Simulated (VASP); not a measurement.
Calculation: PBE GGA, VASP's PBE PAW potentials (set 64) (plane waves; VASP 6.6.1).

VASP input:

**KPOINTS**
```
Automatic mesh
0
Gamma
1 1 1
0 0 0
```

### INCAR
```
SYSTEM=La36O53
PREC=Normal; ENCUT=400; LREAL=Auto
LASPH=T; ISYM=0
EDIFF=1E-5; NELM=100; NELMIN=4
ALGO=Fast; LMAXMIX=6
ISMEAR=0; SIGMA=0.05
GGA=PE
IBRION=2; NSW=120; ISIF=2
EDIFFG=-0.03
LWAVE=T; LCHARG=F
```

**POSCAR**
```
La36O53
1
   11.8208521095     0.0000000000     0.0000000000
   -5.9104260547    10.2371572038     0.0000000000
    0.0000000000     0.0000000000    12.3173448209
La O
36 53
Direct
  0.2220598241   0.1108072514   0.3769869509
  0.1117273674   0.2223998819   0.1238908134
  0.2220382678   0.1106108971   0.8767939011
  0.1114998531   0.2223645520   0.6237141894
  0.2171614313   0.4420111330   0.3757767517
  0.1117250618   0.5558015119   0.1236560946
  0.2224350520   0.4447766123   0.8744213076
  0.1112475284   0.5558964441   0.6236598530
  0.2220977180   0.7776146169   0.3769208222
  0.1109747018   0.8887940727   0.1241662279
  0.2221620214   0.7780007817   0.8766299320
  0.1112683874   0.8888170142   0.6241638949
  0.5551220335   0.1106447080   0.3761948326
  0.4440664473   0.2224430407   0.1239590120
  0.5551721482   0.1109180226   0.8766262289
  0.4441039560   0.2222653542   0.6236702108
  0.5582081388   0.4414281180   0.3760083336
  0.4443251984   0.5549051225   0.1146968730
  0.5556385096   0.4446022166   0.8744947772
  0.4443099589   0.5551725680   0.6178226448
  0.5577633131   0.7824488598   0.3758569554
  0.4440431929   0.8879321502   0.1237215848
  0.5551200464   0.7773652607   0.8742639484
  0.4442049560   0.8888543748   0.6237283217
  0.8890069872   0.1106812841   0.3761696929
  0.7777406150   0.2220767231   0.1239814561
  0.8889770062   0.1108430639   0.8765572861
  0.7777200511   0.2221012918   0.6244125392
  0.8891278347   0.4447166027   0.3760562843
  0.7773566977   0.5558974523   0.1238918490
  0.8890177595   0.4446973697   0.8766741195
  0.7781770688   0.5561895050   0.6237343740
  0.8887573111   0.7779242596   0.3769934103
  0.7769182224   0.8878842461   0.1238399398
  0.8894595952   0.7781057207   0.8767985665
  0.7777616522   0.8885067839   0.6237929823
  0.2220125236   0.1107856707   0.1772790719
  0.1107284057   0.2214254224   0.3224393999
  0.9999111920   0.0003060534   0.0001680016
  0.2219614776   0.1107442669   0.6775492781
  0.1111259812   0.2222021774   0.8230703807
  0.9997790336   0.9999437235   0.4995470010
  0.2268364586   0.4467379685   0.1813388620
  0.1105207320   0.5558008172   0.3220758231
  0.0009559712   0.3337316731   0.0007897726
  0.2226578356   0.4447870815   0.6767200171
  0.1108970398   0.5556355299   0.8230561219
  0.0021949158   0.3344772325   0.5003467646
  0.2221193397   0.7778301165   0.1770877379
  0.1110069352   0.8887210310   0.3231080210
  0.9998463344   0.6663025899   0.0003845271
  0.2222592733   0.7779616209   0.6774804421
  0.1112225526   0.8888677269   0.8232808149
  0.0000928035   0.6664979717   0.4999640521
  0.5554426764   0.1108239349   0.1770419778
  0.4438960845   0.2210889227   0.3226157649
  0.3337785616   0.0002577748   0.0001941196
  0.5558380589   0.1113273236   0.6771629383
  0.4443716023   0.2221257947   0.8229243873
  0.3333961634   0.9998238634   0.4998219214
  0.5532743833   0.4465137947   0.1817383273
  0.3327319933   0.3314884887   0.0013552042
  0.5556836341   0.4448355156   0.6766425771
  0.4443731749   0.5552891427   0.8218949831
  0.3326188307   0.3315911289   0.5001135165
  0.5525976738   0.7723693227   0.1815303150
  0.4440864020   0.8891984807   0.3222567408
  0.3322940070   0.6676661465   0.0006822172
  0.5550657751   0.7771026131   0.6764362683
  0.4444956535   0.8891043098   0.8228985631
  0.3323867472   0.6672597288   0.4986433952
  0.8888322104   0.1108153002   0.1769871816
  0.7778050730   0.2221588879   0.3232519394
  0.6658663452   0.9985083809   0.0010643075
  0.8887932590   0.1111877138   0.6772207042
  0.7777141426   0.2221319207   0.8233991639
  0.6655966674   0.9982486746   0.5005263089
  0.8887841326   0.4444213129   0.1769230059
  0.7786523513   0.5558537164   0.3224724124
  0.6658837892   0.3339138056   0.0009137710
  0.8887011575   0.4440927929   0.6771313542
  0.7781540353   0.5557796932   0.8230449018
  0.6657102529   0.3344335261   0.5002649758
  0.8888747400   0.7778719477   0.1771838817
  0.7782772159   0.8892778104   0.3222915476
  0.6682827767   0.6669878228   0.0012921363
  0.8894378433   0.7781980561   0.6777792392
  0.7776863509   0.8887711649   0.8231076023
  0.6693645148   0.6681646444   0.4997292978
```

POTCAR, in this order: La O (PBE.64 set). Program: vasp_gam.

### Question
What will the output report for the number of irreducible k-points (NKPTS), largest plane-wave count, FFT grid (NGX, NGY, NGZ)?

### Answer

```yaml
number of irreducible k-points (NKPTS): 1
largest_plane_wave_count: 13500
FFT grid (NGX, NGY, NGZ): 60 × 60 × 60
```

The cell is a supercell of hexagonal La2O3 (P-3m1) with one oxygen atom removed, in the neutral charge state. The run is not spin-polarised, so no state with unpaired spins was tried.
